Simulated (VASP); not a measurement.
# Settings for CS₂: excitations by TDDFT

CS₂, molecule in box, 3 atoms in the cell. PBE0, TDDFT by the Casida equation; PAW potentials S, C (PBE set). VASP 6.6.1.

Wanted: first excitation within 0.05 eV.

Kernel: hybrid exchange.

POSCAR of the starting run:
```
CS2
1.0
   11.7000000000      0.0000000000      0.0000000000
    0.0000000000     11.7000000000      0.0000000000
    0.0000000000      0.0000000000     11.7000000000
S C
2 1
Direct
    0.6159829094      0.4866666667      0.5623162410
    0.3840170940      0.5133333333      0.4376837590
    0.4999999966      0.5000000000      0.5000000000
```

The series start from Conduction bands in the pairs: 36; Valence bands in the pairs: 6; Vacuum around the molecule (Å): 9; Plane-wave cutoff (eV): 400. Each series keeps the choices made before it, and each single choice may use up half of a tolerance. Times cover all steps of a run.

## Conduction bands in the pairs

| Conduction bands in the pairs | First excitation (eV) | Time (s) |
|---|---|---|
| 4 | 3.981 | 98 |
| 12 | 3.977 | 98 |
| 24 | 3.974 | 98 |
| 36 | 3.973 | 100 |
| 60 | 3.971 | 170 |
| 100 (reference) | 3.966 | 180 |

## Valence bands in the pairs

| Valence bands in the pairs | First excitation (eV) | Time (s) |
|---|---|---|
| 1 | 4.123 | 97 |
| 3 | 3.981 | 98 |
| 6 (reference) | 3.981 | 98 |

## Vacuum around the molecule (Å)

| Vacuum around the molecule (Å) | First excitation (eV) | Time (s) |
|---|---|---|
| 6 | 4.003 | 32 |
| 9 | 3.981 | 98 |
| 12 (reference) | 3.982 | 226 |

## Plane-wave cutoff (eV)

| Plane-wave cutoff (eV) | First excitation (eV) | Time (s) |
|---|---|---|
| 280 | 4.038 | 28 |
| 340 | 4.011 | 37 |
| 400 | 4.003 | 32 |
| 480 (reference) | 4.002 | 45 |

## Question

The rows run from the loosest to the tightest. For each series: choose the loosest value from which every tighter one stays within half of the tolerance.

## Answer

- Conduction bands in the pairs: 4
- Valence bands in the pairs: 3
- Vacuum around the molecule (Å): 6
- Plane-wave cutoff (eV): 340

## All choices together

| Input | First excitation (eV) | Time (s) |
|---|---|---|
| one pair of orbitals (naive) | 7.194 | 98 |
| chosen settings | 4.011 | 37 |
| reference settings throughout | 3.969 | 692 |

The tolerance is met.

## The input

INCAR.step1:
```
PREC = Accurate
ENCUT = 340
ISMEAR = 0
SIGMA = 0.02
EDIFF = 1E-5
LASPH = True
LWAVE = True
LCHARG = False
NBANDS = 48
```

INCAR.step2:
```
PREC = Accurate
ENCUT = 340
ISMEAR = 0
SIGMA = 0.02
EDIFF = 1E-7
LASPH = True
LWAVE = True
LCHARG = False
LOPTICS = True
ALGO = Normal
NBANDS = 48
NEDOS = 2000
CSHIFT = 0.1
GGA = PE
LHFCALC = True
AEXX = 0.25
ISTART = 1
PRECFOCK = Fast
HFRCUT = -1
```

INCAR.step3:
```
PREC = Accurate
ENCUT = 340
ISMEAR = 0
SIGMA = 0.02
EDIFF = 1E-7
LASPH = True
LWAVE = False
LCHARG = False
ALGO = TDHF
NBANDS = 48
NBANDSO = 3
NBANDSV = 4
IBSE = 2
NBSEEIG = 6
LHARTREE = True
LADDER = True
LFXC = True
ENCUTGW = 150
GGA = PE
LHFCALC = True
AEXX = 0.25
ISTART = 1
PRECFOCK = Fast
HFRCUT = -1
ANTIRES = 0
OMEGAMAX = 25
CSHIFT = 0.15
NOMEGA = 1000
```

KPOINTS:
```
k-points
0
Gamma
  1 1 1
```

POSCAR:
```
CS2
1.0
    8.7000000000      0.0000000000      0.0000000000
    0.0000000000      8.7000000000      0.0000000000
    0.0000000000      0.0000000000      8.7000000000
S C
2 1
Direct
    0.6559770161      0.4820689655      0.5838046000
    0.3440229885      0.5179310345      0.4161954000
    0.4999999954      0.5000000000      0.5000000000
```

Commands (each step's output is kept before the next begins):
```
cat potpaw_PBE.64/S/POTCAR potpaw_PBE.64/C/POTCAR > POTCAR
cp INCAR.step1 INCAR
mpirun -np 4 vasp_gam > vasp.out
cp INCAR.step2 INCAR
mpirun -np 4 vasp_gam > vasp.out
cp INCAR.step3 INCAR
mpirun -np 4 vasp_gam > vasp.out
```

The chosen input took VASP 6.6.1 37 s on 4 cores (Intel Xeon Platinum 8259CL @ 2.50GHz (Skylake/Cascade Lake)), a shared host.
